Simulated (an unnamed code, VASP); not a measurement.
**Two plane-wave programs on RbP3**

```xyz
4
Lattice="5.0764 0.0000 0.0000 0.0000 5.0764 0.0000 0.0000 0.0000 5.0764" Properties=species:S:1:pos:R:3 pbc="T T T"
Rb    0.0000    0.0000    0.0000
P     0.0000    2.5382    2.5382
P     2.5382    2.5382    0.0000
P     2.5382    0.0000    2.5382
```

Change from the starting cell: species swapped into the Gd3Dy type (Pm-3m, No. 221).

Alike in both runs: task relaxation of cell and atoms; functional PBE; k mesh 4 × 4 × 4; occupations gaussian, width 0.1 eV; no spin polarisation.

```csv
,VASP,unnamed code
version,VASP 6.6.1,unnamed code
potentials or method,"VASP PAW PBE potentials, release 64 (Rb_sv, P)","scalar-relativistic, plane waves, PAW"
plane-wave cutoff (eV),600,420
valence electrons in the cell,24,24
```

The unnamed code gave:

* gap on the k mesh at the Fermi level, each at its own relaxed structure (eV): none
* relaxed volume (Å³/atom): 20.96
* relaxed cell length with the largest relative difference (Å): 4.377
* energy change over the relaxation (meV/atom): -447

Estimate VASP's values.

gap on the k mesh at the Fermi level, each at its own relaxed structure (eV): none; relaxed volume (Å³/atom): 20.89; relaxed cell length with the largest relative difference (Å): 4.372; energy change over the relaxation (meV/atom): -443.

A gap of «none» marks a metal or a gap that the smearing closes.

Caveats: the volume moved by over 15 %.

Time and hardware:

|  | VASP | unnamed code |
| --- | --- | --- |
| wall time | not given | 11 s |
| run on | 1 core | 1 thread |
| processor | Intel Xeon Platinum 8488C (Sapphire Rapids) | Arm Neoverse V1 |
| launch command | `mpirun -np 1 vasp_std > vasp.out` | `dft run input.yaml --threads 1 --pin off --max-ram 2048MiB --backend cpu --events-out ev --progress --plain --runs-dir out` |

Each time is that of a single run on a host shared with other jobs, which can slow it. The unnamed code's time covers its whole relaxation, of 6 steps. The unnamed code was a development build.
